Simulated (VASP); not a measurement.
These are PBE GGA, VASP's PBE PAW potentials (set 64) (plane waves; VASP) values and carry that method's errors.

A VASP calculation is set up with these files.

File KPOINTS:
```
K-points
0
G
12 12 7
```

### POSCAR
```
Mg
1.0
  1.5906570000  -2.8205470000   0.0000000000
  1.5906570000   2.8205470000   0.0000000000
  0.0000000000   0.0000000000   5.1992980000
Mg
2
Direct
  0.3333330000   0.6666670000   0.2500000000
  0.6813880000   0.3480540000   0.7500000000
```

INCAR:
```
ALGO = Normal
EDIFF = 1E-6
ENCUT = 400
GGA = PE
ISIF = 2
ISMEAR = 1
LASPH = .True.
LCHARG = .False.
LREAL = .False.
LWAVE = .False.
NELM = 100
PREC = Accurate
SIGMA = 0.1
SYSTEM = Mg
```

POTCAR, in this order: Mg (PBE.64 set). Program: vasp_std.

The resulting files:

File OSZICAR:
```
       N       E                     dE             d eps       ncg     rms          rms(c)
DAV:   1    -0.606465913189E+00   -0.60647E+00   -0.11219E+03  3558   0.381E+02
DAV:   2    -0.300383011439E+01   -0.23974E+01   -0.22923E+01  4812   0.250E+01
DAV:   3    -0.302209320363E+01   -0.18263E-01   -0.17953E-01  4896   0.286E+00
DAV:   4    -0.302215083326E+01   -0.57630E-04   -0.57629E-04  4956   0.133E-01
DAV:   5    -0.302215116074E+01   -0.32749E-06   -0.32740E-06  4884   0.705E-03    0.966E-01
DAV:   6    -0.301624034617E+01    0.59108E-02   -0.64716E-04  4308   0.280E-01    0.619E-01
DAV:   7    -0.300874479259E+01    0.74956E-02   -0.25560E-03  3822   0.488E-01    0.347E-02
DAV:   8    -0.300875867125E+01   -0.13879E-04   -0.14266E-05  5682   0.317E-02    0.778E-03
DAV:   9    -0.300875712116E+01    0.15501E-05   -0.13060E-06  3984   0.793E-03    0.639E-04
DAV:  10    -0.300875686137E+01    0.25979E-06   -0.60584E-09  2322   0.684E-04
   1 F= -.30087569E+01 E0= -.30084354E+01  d E =-.964288E-03
```

### OUTCAR
```
------------------------ aborting loop because EDIFF is reached ----------------------------------------
  FORCE on cell =-STRESS in cart. coord.  units (eV):
  Direction    XX          YY          ZZ          XY          YZ          ZX
  --------------------------------------------------------------------------------------
  Total       -0.0561567     -0.2695291     -0.2947120     -0.0377986      0.0000000      0.0000000
  in kB       -1.9285337     -9.2561773    -10.1210100     -1.2980798      0.0000000      0.0000000
  external PRESSURE =      -7.1019070 kB  Pullay stress =       0.0000000 kB
  volume of cell :       46.65
      direct lattice vectors                 reciprocal lattice vectors
     1.590657000 -2.820547000  0.000000000     0.314335523 -0.177270579  0.000000000
     1.590657000  2.820547000  0.000000000     0.314335523  0.177270579  0.000000000
     0.000000000  0.000000000  5.199298000     0.000000000  0.000000000  0.192333657
 POSITION                                       TOTAL-FORCE (eV/Angst)
 -----------------------------------------------------------------------------------
      1.59066      0.94018      1.29982         0.032294     -0.018370      0.000000
      1.63749     -0.94018      3.89947        -0.032294      0.018370     -0.000000
 -----------------------------------------------------------------------------------
    total drift:                                0.000000     -0.000000     -0.000000
  FREE ENERGIE OF THE ION-ELECTRON SYSTEM (eV)
  ---------------------------------------------------
  free  energy   TOTEN  =        -3.0087568614 eV

  energy  without entropy=       -3.0077925737  energy(sigma->0) =       -3.00843543
```
(Selected blocks of OUTCAR.)

The compound is Mg in the hcp structure. The cell was not relaxed at this level, atoms are displaced from their ideal sites.
